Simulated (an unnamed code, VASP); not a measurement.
# Cross-check of TeWSe between VASP and the unnamed code

One calculation is typed for both programs; each brings its own data sets. How far apart do they land? The cell is taken from a series of runs on this material, whose earlier steps may have relaxed, scaled, displaced or heated it; both programs get it as it stands.

Calculated with the unnamed code; plane waves, with VASP 6.6.1 beside it; PBEsol.

**1. The starting structure**

The cell holds 3 atoms: 1 W, 1 Se and 1 Te. Its edges and angles: a = 3.381 Å, b = 3.356 Å, c = 30.400 Å, α = 90.0°, β = 90.0°, γ = 120.2°. Vacuum lies along c.

**2. VASP: zone-centre phonons, PBEsol, pair 1**

Second derivatives magnify differences that forces hide, and they need a tight electronic threshold.

Lines of VASP's logs that name or quote its potential files are left out.

INCAR reads:

```
SYSTEM = TeWSe
PREC = Accurate
ENCUT = 600
EDIFF = 1E-08
NELM = 120
ISMEAR = 0
SIGMA = 0.01
LREAL = .FALSE.
ALGO = Normal
GGA = PS
NBANDS = 15
LASPH = .TRUE.
LORBIT = 11
LWAVE = .FALSE.
LCHARG = .FALSE.
ISIF = 2
IBRION = 8
GGA_COMPAT = .FALSE.
EFERMI = MIDGAP
NELMDL = -8
KPAR = 2
```

POSCAR reads:

```
TeWSe
1.0
    3.3813300381      0.0000000000      0.0000000000
   -1.6906650190      2.8990345345      0.0000000000
    0.0000000000      0.0000000000     30.4000000000
W Se Te
1 1 1
Direct
    0.3328073474      0.6656146948      0.3305980535
    0.6669462778      0.3338925557      0.3840566608
    0.6669130414      0.3338260829      0.2688979172
```

KPOINTS reads:

```
Automatic mesh
0
Gamma
9 9 1
0 0 0
```

Potentials, in the order of the species: W, Se and Te (PBE family, release 64).

Command:

```bash
> mpirun -np 2 vasp_std
```

Numbers of over 12 decimals in the logs are rounded to 6 here.

Output:

```text
[banner, memory and clock lines left out]
running    2 mpi-ranks, on    1 nodes
 distrk:  each k-point on    1 cores,    2 groups
 distr:  one band on    1 cores,    1 groups

 POSCAR found type information on POSCAR W SeTe
 POSCAR found :  3 types and       3 ions
|                                                                             |
|               ----> ADVICE to this user running VASP <----                  |
|                                                                             |
|     You enforced a specific xc type in the INCAR file but a different       |
|     [... a line on the potential file left out ...]
|     I HOPE YOU KNOW WHAT YOU ARE DOING!                                     |
|                                                                             |

 LDA part: xc-table for (Slater+PW92), standard interpolation
 POSCAR, INCAR and KPOINTS ok, starting setup
 FFT: planning ... GRIDC
 FFT: planning ... GRID_SOFT
 FFT: planning ... GRID
 WAVECAR not read
 entering main loop
       N       E                     dE             d eps       ncg     rms          rms(c)
DAV:   1     0.132070097411E+03    0.13207E+03   -0.57856E+03   750   0.928E+02
DAV:   2    -0.660133712608E+01   -0.13867E+03   -0.12964E+03  1255   0.151E+02
DAV:   3    -0.226406504884E+02   -0.16039E+02   -0.15905E+02  1065   0.649E+01
DAV:   4    -0.230192240551E+02   -0.37857E+00   -0.37697E+00   985   0.129E+01
DAV:   5    -0.230283253757E+02   -0.91013E-02   -0.90998E-02  1154   0.184E+00
DAV:   6    -0.230284195570E+02   -0.94181E-04   -0.94180E-04  1044   0.162E-01
DAV:   7    -0.230284212398E+02   -0.16829E-05   -0.16828E-05  1189   0.211E-02
DAV:   8    -0.230284212621E+02   -0.22288E-07   -0.22200E-07  1030   0.196E-03    0.218E+01
DAV:   9    -0.223233207752E+02    0.70510E+00   -0.17822E+00  1140   0.916E+00    0.943E+00
DAV:  10    -0.221978165534E+02    0.12550E+00   -0.11315E+00   911   0.726E+00    0.441E+00
DAV:  11    -0.221100148444E+02    0.87802E-01   -0.19367E-01   883   0.361E+00    0.867E-01
DAV:  12    -0.221090542378E+02    0.96061E-03   -0.35360E-02  1016   0.114E+00    0.460E-01
DAV:  13    -0.221078597902E+02    0.11944E-02   -0.34659E-03   974   0.416E-01    0.190E-01
DAV:  14    -0.221075108873E+02    0.34890E-03   -0.12773E-03   981   0.240E-01    0.776E-02
[...]
DAV:  22    -0.221081421914E+02   -0.88522E-05   -0.23228E-07  1109   0.216E-03    0.205E-03
DAV:  23    -0.221081533073E+02   -0.11116E-04   -0.51663E-07   862   0.391E-03    0.289E-03
DAV:  24    -0.221081546439E+02   -0.13366E-05   -0.13778E-07   939   0.145E-03    0.177E-03
DAV:  25    -0.221081569806E+02   -0.23367E-05   -0.42570E-08   968   0.965E-04    0.250E-04
DAV:  26    -0.221081585538E+02   -0.15732E-05   -0.18927E-08   884   0.510E-04    0.725E-04
DAV:  27    -0.221081595696E+02   -0.10158E-05   -0.15144E-08   877   0.472E-04    0.445E-04
DAV:  28    -0.221081599768E+02   -0.40726E-06   -0.55737E-09   830   0.324E-04    0.298E-04
DAV:  29    -0.221081599825E+02   -0.56689E-08    0.23668E-10   809   0.123E-04
   1 F= -.22108160E+02 E0= -.22108160E+02  d E =0.000000E+00
 Linear response reoptimize wavefunctions to high precision
DAV:   1    -0.221081600585E+02   -0.75993E-07   -0.39893E-10   672   0.159E-04
DAV:   2    -0.221081600584E+02    0.57298E-10    0.62345E-10   844   0.816E-05
 Linear response DOF=           9
 Linear response progress:
  Degree of freedom:   1/  9
       N       E                     dE             d eps       ncg     rms          rms(c)
RMM:   1    -0.117138124266E+00   -0.11714E+00   -0.10040E-01  2138   0.175E+00
RMM:   2    -0.113431788701E+00    0.37063E-02   -0.29733E-03  1871   0.319E-01    0.141E-01
RMM:   3    -0.113000526563E+00    0.43126E-03   -0.24427E-04  1942   0.819E-02    0.837E-02
RMM:   4    -0.112864091260E+00    0.13644E-03   -0.29656E-04  1905   0.992E-02    0.113E-02
RMM:   5    -0.112894538300E+00   -0.30447E-04   -0.37094E-06  2188   0.123E-02    0.412E-03
RMM:   6    -0.112906433136E+00   -0.11895E-04   -0.11009E-06  2177   0.378E-03    0.798E-04
RMM:   7    -0.112903811825E+00    0.26213E-05   -0.19403E-08  2153   0.901E-04    0.480E-04
RMM:   8    -0.112901680894E+00    0.21309E-05    0.70651E-08  2197   0.468E-04    0.117E-04
[...]
RMM:  12    -0.149384798424E+00   -0.71642E-07    0.15098E-09  1358   0.113E-04    0.368E-05
RMM:  13    -0.149384735732E+00    0.62692E-07    0.13146E-08  1369   0.177E-04    0.261E-05
RMM:  14    -0.149384781989E+00   -0.46257E-07    0.93103E-08  1465   0.103E-04    0.158E-05
RMM:  15    -0.149384788805E+00   -0.68164E-08    0.64972E-08  1463   0.880E-05    0.839E-06
 first order change of Fermi-energy  -0.83220E+00
 force on displaced ion       1 direction 3 :  -0.000  -0.033 -26.501
 Linear response progress:
  Degree of freedom:   4/  9
       N       E                     dE             d eps       ncg     rms          rms(c)
RMM:   1    -0.725755157409E-01   -0.72576E-01    0.57114E-02  2914   0.151E+00
RMM:   2    -0.716799845244E-01    0.89553E-03   -0.23355E-03  1963   0.314E-01    0.100E-01
RMM:   3    -0.717654940451E-01   -0.85510E-04   -0.96512E-05  2066   0.519E-02    0.600E-02
RMM:   4    -0.719070931421E-01   -0.14160E-03   -0.35039E-05  2077   0.327E-02    0.700E-03
RMM:   5    -0.718738443399E-01    0.33249E-04   -0.15698E-06  2120   0.649E-03    0.231E-03
[...]
RMM:   2    -0.126369293478E+00    0.17432E-02   -0.29071E-03  1205   0.345E-01    0.256E-01
RMM:   3    -0.126214858133E+00    0.15444E-03   -0.43914E-04  1272   0.116E-01    0.209E-01
RMM:   4    -0.126262351820E+00   -0.47494E-04   -0.32312E-04  1234   0.761E-02    0.589E-02
RMM:   5    -0.126224031102E+00    0.38321E-04   -0.12170E-04  1219   0.572E-02    0.113E-02
RMM:   6    -0.126229335900E+00   -0.53048E-05   -0.57713E-06  1268   0.140E-02    0.291E-03
RMM:   7    -0.126230149724E+00   -0.81382E-06   -0.35380E-07  1306   0.288E-03    0.111E-03
RMM:   8    -0.126232934696E+00   -0.27850E-05   -0.29490E-08  1345   0.776E-04    0.666E-04
RMM:   9    -0.126238261670E+00   -0.53270E-05   -0.68476E-08  1257   0.941E-04    0.269E-04
RMM:  10    -0.126241668839E+00   -0.34072E-05   -0.44824E-08  1317   0.532E-04    0.197E-04
RMM:  11    -0.126246043651E+00   -0.43748E-05   -0.73925E-08  1377   0.686E-04    0.105E-04
RMM:  12    -0.126246339252E+00   -0.29560E-06   -0.56477E-08  1431   0.236E-04    0.461E-05
RMM:  13    -0.126246708145E+00   -0.36889E-06   -0.16802E-07  1387   0.171E-04    0.343E-05
RMM:  14    -0.126246746010E+00   -0.37865E-07   -0.10331E-07  1447   0.184E-04    0.151E-05
RMM:  15    -0.126246830461E+00   -0.84451E-07   -0.12250E-08  1452   0.701E-05    0.911E-06
RMM:  16    -0.126246840642E+00   -0.10181E-07   -0.33217E-08  1439   0.476E-05    0.479E-06
RMM:  17    -0.126246862458E+00   -0.21815E-07   -0.22120E-08  1430   0.332E-05    0.306E-06
RMM:  18    -0.126246875235E+00   -0.12778E-07   -0.16197E-08  1323   0.180E-05    0.206E-06
RMM:  19    -0.126246872514E+00    0.27209E-08   -0.56609E-09  1295   0.136E-05    0.162E-06
 first order change of Fermi-energy   0.89245E+00
 force on displaced ion       2 direction 3 :  -0.000  -0.135 -15.560
 Linear response progress:
  Degree of freedom:   7/  9
       N       E                     dE             d eps       ncg     rms          rms(c)
RMM:   1    -0.358801465348E-01   -0.35880E-01    0.11197E-02  2879   0.975E-01
RMM:   2    -0.353331057638E-01    0.54704E-03   -0.12538E-03  2032   0.243E-01    0.700E-02
RMM:   3    -0.353404300773E-01   -0.73243E-05   -0.65774E-05  2009   0.473E-02    0.418E-02
RMM:   4    -0.353489792240E-01   -0.85491E-05   -0.16800E-05  2100   0.208E-02    0.118E-02
RMM:   5    -0.353486709889E-01    0.30824E-06   -0.22123E-06  2191   0.585E-03    0.277E-03
RMM:   6    -0.353367746223E-01    0.11896E-04   -0.13781E-07  2098   0.271E-03    0.526E-04
RMM:   7    -0.353369439464E-01   -0.16932E-06   -0.94649E-08  2232   0.417E-04    0.448E-04
RMM:   8    -0.353368749323E-01    0.69014E-07   -0.33362E-08  2247   0.151E-04    0.808E-05
RMM:   9    -0.353367617663E-01    0.11317E-06    0.39929E-08  2287   0.412E-05    0.295E-05
RMM:  10    -0.353367282161E-01    0.33550E-07   -0.10316E-08  2280   0.161E-05    0.176E-05
RMM:  11    -0.353367031240E-01    0.25092E-07   -0.11117E-08  2226   0.107E-05    0.344E-06
RMM:  12    -0.353367010932E-01    0.20308E-08   -0.19355E-08  2112   0.675E-06    0.173E-06
 first order change of Fermi-energy  -0.12882E-03
 force on displaced ion       3 direction 1 :  -7.324  -0.002   0.000
 Linear response progress:
  Degree of freedom:   8/  9
       N       E                     dE             d eps       ncg     rms          rms(c)
RMM:   1    -0.356131863347E-01   -0.35613E-01    0.98250E-03  1726   0.969E-01
RMM:   2    -0.350347428341E-01    0.57844E-03   -0.12473E-03  1226   0.239E-01    0.696E-02
RMM:   3    -0.350386707063E-01   -0.39279E-05   -0.59487E-05  1216   0.469E-02    0.415E-02
RMM:   4    -0.350453957157E-01   -0.67250E-05   -0.10631E-05  1276   0.205E-02    0.120E-02
RMM:   5    -0.350455342236E-01   -0.13851E-06   -0.63682E-07  1343   0.603E-03    0.282E-03
RMM:   6    -0.350364629150E-01    0.90713E-05   -0.39143E-07  1290   0.262E-03    0.114E-03
RMM:   7    -0.350341526140E-01    0.23103E-05    0.46556E-08  1328   0.872E-04    0.513E-04
RMM:   8    -0.350342194830E-01   -0.66869E-07    0.11608E-08  1381   0.211E-04    0.266E-04
RMM:   9    -0.350341037039E-01    0.11578E-06    0.17553E-10  1362   0.755E-05    0.545E-05
RMM:  10    -0.350340347231E-01    0.68981E-07   -0.11141E-09  1415   0.214E-05    0.176E-05
RMM:  11    -0.350340021971E-01    0.32526E-07   -0.12878E-09  1363   0.112E-05    0.379E-06
RMM:  12    -0.350339979903E-01    0.42068E-08   -0.12651E-08  1294   0.713E-06    0.119E-06
 first order change of Fermi-energy  -0.17353E+00
 force on displaced ion       3 direction 2 :  -0.000  -7.376   0.106
 Linear response progress:
  Degree of freedom:   9/  9
       N       E                     dE             d eps       ncg     rms          rms(c)
RMM:   1    -0.919526952973E-01   -0.91953E-01    0.52917E-02  1804   0.112E+00
RMM:   2    -0.911739299778E-01    0.77877E-03   -0.22720E-03  1216   0.295E-01    0.224E-01
RMM:   3    -0.909941160232E-01    0.17981E-03   -0.52616E-04  1252   0.128E-01    0.192E-01
RMM:   4    -0.909811812917E-01    0.12935E-04   -0.21933E-04  1269   0.654E-02    0.817E-02
RMM:   5    -0.909799215543E-01    0.12597E-05   -0.71954E-05  1233   0.481E-02    0.134E-02
RMM:   6    -0.909797499744E-01    0.17158E-06   -0.33404E-06  1313   0.106E-02    0.745E-03
RMM:   7    -0.909806656733E-01   -0.91570E-06   -0.12722E-06  1268   0.605E-03    0.300E-03
RMM:   8    -0.909830679039E-01   -0.24022E-05   -0.60638E-08  1344   0.126E-03    0.187E-03
RMM:   9    -0.909866247035E-01   -0.35568E-05   -0.65782E-08  1286   0.120E-03    0.669E-04
RMM:  10    -0.909902786705E-01   -0.36540E-05   -0.29607E-08  1334   0.622E-04    0.259E-04
RMM:  11    -0.909935768453E-01   -0.32982E-05   -0.50375E-08  1421   0.604E-04    0.117E-04
RMM:  12    -0.909956187990E-01   -0.20420E-05   -0.98674E-08  1439   0.449E-04    0.122E-04
RMM:  13    -0.909962621926E-01   -0.64339E-06   -0.52703E-07  1487   0.353E-04    0.547E-05
RMM:  14    -0.909962699778E-01   -0.77852E-08   -0.41125E-07  1468   0.151E-04    0.323E-05
RMM:  15    -0.909963013147E-01   -0.31337E-07   -0.44022E-07  1484   0.979E-05    0.170E-05
RMM:  16    -0.909962953433E-01    0.59714E-08   -0.14325E-07  1461   0.607E-05    0.881E-06
RMM:  17    -0.909963281319E-01   -0.32789E-07   -0.16455E-07  1371   0.304E-05    0.867E-06
RMM:  18    -0.909963387261E-01   -0.10594E-07   -0.11356E-07  1352   0.164E-05    0.420E-06
RMM:  19    -0.909963433796E-01   -0.46536E-08   -0.33091E-08  1271   0.110E-05    0.192E-06
 first order change of Fermi-energy  -0.15706E+00
 force on displaced ion       3 direction 3 :   0.000   0.102 -14.086
 Linear response finished
```

OUTCAR, selected parts (step 2):

```text
ion  position               nearest neighbor table
   1  0.333  0.666  0.331-   2 2.53   2 2.53   2 2.53   3 2.70   3 2.70   3 2.70
   2  0.667  0.334  0.384-   1 2.53   1 2.53   1 2.53
   3  0.667  0.334  0.269-   1 2.70   1 2.70   1 2.70

  LATTYP: Found a base centered orthorhombic cell.
 ALAT       =     3.3813300381
 B/A-ratio  =     1.7147302995
 C/A-ratio  =     8.9905450392

 Subroutine GETGRP returns: Found  2 space group operations
 (whereof  2 operations were pure point group operations)

The static configuration has the point symmetry C_1h.

 Found     25 irreducible k-points:

   k-points           NKPTS =     25   k-points in BZ     NKDIM =     25   number of bands    NBANDS=     15

   dimension x,y,z NGX =    28 NGY =   28 NGZ =  250
   dimension x,y,z NGXF=    56 NGYF=   56 NGZF=  500

   ENCUT  =  600.0 eV  44.10 Ry    6.64 a.u.   6.75  6.70 60.72*2*pi/ulx,y,z

   NELECT =      18.0000    total number of electrons

 k-points in reciprocal lattice and weights: Automatic mesh
   0.00000000  0.00000000  0.00000000       0.012
   0.11111111  0.00000000  0.00000000       0.049
   0.22222222 -0.00000000  0.00000000       0.049
   0.33333333  0.00000000  0.00000000       0.049
   0.44444444 -0.00000000  0.00000000       0.049
   0.00000000  0.11111111  0.00000000       0.025
   0.11111111  0.11111111  0.00000000       0.049
   0.22222222  0.11111111  0.00000000       0.049
   0.33333333  0.11111111  0.00000000       0.049
[...]
0.00000000  0.44444444  0.00000000       0.025
   0.11111111  0.44444444  0.00000000       0.025

 average (electrostatic) potential at core
       1 -47.6607       2 -60.4031       3 -96.4487

  Total       -0.0047843      0.6024905     -0.1198459      0.0000000      0.0014318      0.0000000
  in kB       -0.0257228      3.2392633     -0.6443463      0.0000000      0.0076983      0.0000000
  external PRESSURE =       0.8563981 kB  Pullay stress =       0.0000000 kB

  energy-cutoff  :      600.00
  volume of cell :      298.00
      direct lattice vectors                 reciprocal lattice vectors
     3.381330038  0.000000000  0.000000000     0.295741613  0.172471212  0.000000000
    -1.690665019  2.899034535  0.000000000     0.000000000  0.344942424  0.000000000
     0.000000000  0.000000000 30.400000000     0.000000000  0.000000000  0.032894737

 POSITION                                       TOTAL-FORCE (eV/Angst)
 -----------------------------------------------------------------------------------
      0.00000      1.92964     10.05018         0.000000      0.000586     -0.011859
      1.69067      0.96797     11.67532         0.000000      0.000103     -0.026258
      1.69067      0.96777      8.17450        -0.000000     -0.000689      0.038117
 -----------------------------------------------------------------------------------
    total drift:                                0.000000      0.000171     -0.000090

 Eigenvectors and eigenvalues of the dynamical matrix
 ----------------------------------------------------

   1 f  =    8.544286 THz    53.685334 2PiTHz  285.006712 cm-1    35.336313 meV
             X         Y         Z           dx          dy          dz
      0.000000  1.929640 10.050181    -0.000000   -0.008764   -0.658565
      1.690665  0.967966 11.675322     0.000000    0.014761    0.717511
      1.690665  0.967773  8.174497     0.000000   -0.001062    0.226218

   2 f  =    6.833529 THz    42.936328 2PiTHz  227.941987 cm-1    28.261192 meV
             X         Y         Z           dx          dy          dz
      0.000000  1.929640 10.050181    -0.000000   -0.677211    0.019759
      1.690665  0.967966 11.675322     0.000000    0.680649    0.004976
      1.690665  0.967773  8.174497     0.000000    0.277351   -0.027605

   3 f  =    6.793913 THz    42.687412 2PiTHz  226.620530 cm-1    28.097352 meV
             X         Y         Z           dx          dy          dz
      0.000000  1.929640 10.050181    -0.677678    0.000000   -0.000000
      1.690665  0.967966 11.675322     0.680862   -0.000000   -0.000000
      1.690665  0.967773  8.174497     0.277811   -0.000000    0.000000

   4 f  =    6.112905 THz    38.408512 2PiTHz  203.904548 cm-1    25.280930 meV
             X         Y         Z           dx          dy          dz
      0.000000  1.929640 10.050181    -0.000000    0.018668    0.308119
      1.690665  0.967966 11.675322     0.000000   -0.025247    0.532010
      1.690665  0.967773  8.174497     0.000000   -0.002390   -0.788059

   5 f  =    4.203549 THz    26.411679 2PiTHz  140.215312 cm-1    17.384475 meV
             X         Y         Z           dx          dy          dz
      0.000000  1.929640 10.050181    -0.000000   -0.264746   -0.007024
      1.690665  0.967966 11.675322    -0.000000   -0.577541    0.000899
      1.690665  0.967773  8.174497     0.000000    0.772170    0.007750

   6 f  =    4.190882 THz    26.332086 2PiTHz  139.792764 cm-1    17.332086 meV
             X         Y         Z           dx          dy          dz
      0.000000  1.929640 10.050181     0.264356   -0.000000   -0.000000
      1.690665  0.967966 11.675322     0.578100   -0.000000    0.000000
      1.690665  0.967773  8.174497    -0.771956    0.000000    0.000000

   7 f/i=    0.000334 THz     0.002100 2PiTHz    0.011149 cm-1     0.001382 meV
             X         Y         Z           dx          dy          dz
      0.000000  1.929640 10.050181     0.686198    0.000000    0.000000
      1.690665  0.967966 11.675322     0.449697    0.000000    0.000000
      1.690665  0.967773  8.174497     0.571756    0.000000    0.000000

   8 f/i=    0.000471 THz     0.002957 2PiTHz    0.015697 cm-1     0.001946 meV
             X         Y         Z           dx          dy          dz
      0.000000  1.929640 10.050181     0.000000   -0.617546    0.299194
      1.690665  0.967966 11.675322     0.000000   -0.404788    0.196057
      1.690665  0.967773  8.174497     0.000000   -0.514499    0.249236

   9 f/i=    0.001353 THz     0.008498 2PiTHz    0.045116 cm-1     0.005594 meV
             X         Y         Z           dx          dy          dz
      0.000000  1.929640 10.050181     0.000000   -0.299176   -0.617575
      1.690665  0.967966 11.675322     0.000000   -0.196097   -0.404573
      1.690665  0.967773  8.174497     0.000000   -0.249226   -0.514634

 ELASTIC MODULI CONTR FROM IONIC RELAXATION (kBar)
 Direction    XX          YY          ZZ          XY          YZ          ZX
 --------------------------------------------------------------------------------
 XX        -101.5171    -67.2822   -214.5017     -0.0000      4.5969      0.0000
 YY         -67.2822    -99.4744   -211.0051     -0.0000     -5.0098     -0.0000
 ZZ        -214.5017   -211.0051   -539.6062     -0.0000      0.0548      0.0000
 XY          -0.0000     -0.0000     -0.0000    -10.1893     -0.0000      6.9174
 YZ           4.5969     -5.0098      0.0548     -0.0000   -252.1256     -0.0000
 ZX           0.0000     -0.0000      0.0000      6.9174     -0.0000   -223.4636
 --------------------------------------------------------------------------------
```

This run has no spin polarisation, so a moment on W, if there is one, isn't seen. The data set W keeps the semicore shell frozen, which is cheaper and a little less accurate.

(Part 1 of 3 ends here.)

[Lines on the potential files, build, host, timing and source positions are cut from VASP's logs without a mark.]

[Logs are printed without paths, hosts, clocks, repeated set-up lines and the standing remarks that a program may print on its own settings, such as how far it seeks lower states.]

[Hosts, paths, dates, database ids (printed as entryN), source tags and the programs' standing remarks are cut or masked in the printed files.]

[VASP runs that did not converge can be left out without a line of their own.]
